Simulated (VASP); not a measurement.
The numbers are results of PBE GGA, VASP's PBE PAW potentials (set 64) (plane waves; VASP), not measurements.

VASP ran on this input.

INCAR:
```
SYSTEM = Ge(100) with 4 NH2
PREC = Normal
ENCUT = 450
EDIFF = 1E-6
NELM = 100
ALGO = Normal
LREAL = Auto
LASPH = .TRUE.
ISMEAR = 0
SIGMA = 0.05
GGA = PE
LMAXMIX = 4
LWAVE = .FALSE.
LCHARG = .FALSE.
NELMIN = 4
LDIPOL = .TRUE.
IDIPOL = 3
DIPOL = 0.5 0.5 0.5
SYMPREC = 1E-4
LVHAR = .TRUE.
LORBIT = 11
```

**KPOINTS**
```
Automatic mesh
0
Gamma
4 4 1
0 0 0
```

File POSCAR:
```
Ge(100) with 4 NH2
1
    8.1458700000     0.0000000000     0.0000000000
    0.0000000000     8.1458700000     0.0000000000
    0.0000000000     0.0000000000    28.2496000000
Ge H N
32 16 4
Direct
  0.9977199403   0.9989398509   0.3001640640
  0.2475124699   0.9981949823   0.3498663912
  0.2469620622   0.2432608974   0.4026448914
  0.9970958446   0.2435806219   0.4536179713
  0.9972221216   0.9997556711   0.5080762771
  0.2467181800   0.9999323019   0.5604592328
  0.2518218990   0.2622069293   0.6077172857
  0.0026332212   0.3438458506   0.6532449546
  0.9960275944   0.4994475333   0.3038487078
  0.2460565860   0.4985247385   0.3536411718
  0.2465492669   0.7538950347   0.4027290791
  0.9966533437   0.7557467107   0.4536450740
  0.9992111003   0.4998369284   0.5012628568
  0.2490782893   0.4991266662   0.5512344451
  0.2453051761   0.7366722722   0.6070348791
  0.9952113112   0.6584912951   0.6527185436
  0.4977199403   0.9989398509   0.3001640640
  0.7475124699   0.9981949823   0.3498663912
  0.7469620622   0.2432608974   0.4026448914
  0.4970958446   0.2435806219   0.4536179713
  0.4972221216   0.9997556711   0.5080762771
  0.7467181800   0.9999323019   0.5604592328
  0.7518218990   0.2622069293   0.6077172857
  0.5026332212   0.3438458506   0.6532449546
  0.4960275944   0.4994475333   0.3038487078
  0.7460565860   0.4985247385   0.3536411718
  0.7465492669   0.7538950347   0.4027290791
  0.4966533437   0.7557467107   0.4536450740
  0.4992111003   0.4998369284   0.5012628568
  0.7490782893   0.4991266662   0.5512344451
  0.7453051761   0.7366722722   0.6070348791
  0.4952113112   0.6584912951   0.6527185436
  0.9970411412   0.1507476890   0.2669593121
  0.9974314335   0.8493976707   0.2661266972
  0.9975506436   0.6507225091   0.2705200391
  0.9970580834   0.3493441034   0.2700464175
  0.4970411412   0.1507476890   0.2669593121
  0.4974314335   0.8493976707   0.2661266972
  0.4975506436   0.6507225091   0.2705200391
  0.4970580834   0.3493441034   0.2700464175
  0.9014563242   0.2969288675   0.7337976914
  0.0400026173   0.1574713276   0.7209764171
  0.8818777244   0.7860095069   0.7240275313
  0.0299013469   0.6592678714   0.7390210830
  0.4014563242   0.2969288675   0.7337976914
  0.5400026173   0.1574713276   0.7209764171
  0.3818777244   0.7860095069   0.7240275313
  0.5299013469   0.6592678714   0.7390210830
  0.0139027567   0.2801229641   0.7182165336
  0.9981255222   0.7489602057   0.7152684521
  0.5139027567   0.2801229641   0.7182165336
  0.4981255222   0.7489602057   0.7152684521
```

POTCAR, in this order: Ge H N (PBE.64 set). Program: vasp_std. Read from the step before: WAVECAR.

Q: What will the output report for the number of irreducible k-points (NKPTS), largest plane-wave count, number of space-group operations, FFT grid (NGX, NGY, NGZ)?

A: 
* **number of irreducible k-points (NKPTS)**: 10
* **largest plane-wave count**: 40684
* **number of space-group operations**: 1
* **FFT grid (NGX, NGY, NGZ)**: 42 × 42 × 150

The cell is a thin slab with vacuum, built from Ge (diamond).
